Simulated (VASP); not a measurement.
VASP runs on MnAs (NiAs type) share one base input (PBE GGA, plane waves, VASP's PBE PAW potentials (set 64)) and change the settings named in each case.

File KPOINTS:
```
Automatic mesh
0
Gamma
  9 9 5
0 0 0
```

### INCAR
```
ISMEAR = 1   # Methfessel-Paxton
LCHARG = F
GGA = PE
SYSTEM = MnAs
ISIF = 2   # forces and stress, cell fixed
ENCUT = 400
LREAL = F   # projection in real space or not
LORBIT = 10
PREC = Accurate
ISPIN = 2   # spin-polarised
EDIFF = 1E-6
LMAXMIX = 4   # l cut-off of mixed one-centre charges
MAGMOM = 2*3.6 2*0.0
LWAVE = F
LASPH = T   # aspherical one-centre terms
SIGMA = 0.1   # width (eV)
NELM = 100
ALGO = Normal   # blocked Davidson
```

### POSCAR
```
MnAs
1
    1.8600000000    -3.2216140000     0.0000000000
    1.8600000000     3.2216140000     0.0000000000
    0.0000000000     0.0000000000     5.7000000000
Mn As
2 2
Direct
  0.0000000000   0.0000000000   0.5000000000
  0.0000000000   0.0000000000   0.0000000000
  0.3333330000   0.6666670000   0.2500000000
  0.6666670000   0.3333330000   0.7500000000
```

POTCAR, in this order: Mn_pv As (PBE.64 set). Program: vasp_std.

Problem. The input is changed, and against the base run the energy per atom (σ→0) increases by 0.415 eV/atom; the pressure drops by 15.78 GPa; the cell moment falls by 6.27 μB. What was changed between the two runs?
(A) NUPDOWN = 2
(B) MAGMOM = 0 0 0 0
(C) MAGMOM = 0.72 0.72 0.0 0.0
(D) MAGMOM = 5.6 5.6 0.0 0.0

Solution. B, MAGMOM = 0 0 0 0

The base run started with parallel Mn moments and is ferromagnetic. Started from zero moments, the changed run stays non-magnetic, which is a higher state and not the ground state.

The compound is MnAs in the NiAs type structure. The cell was not relaxed at this level.
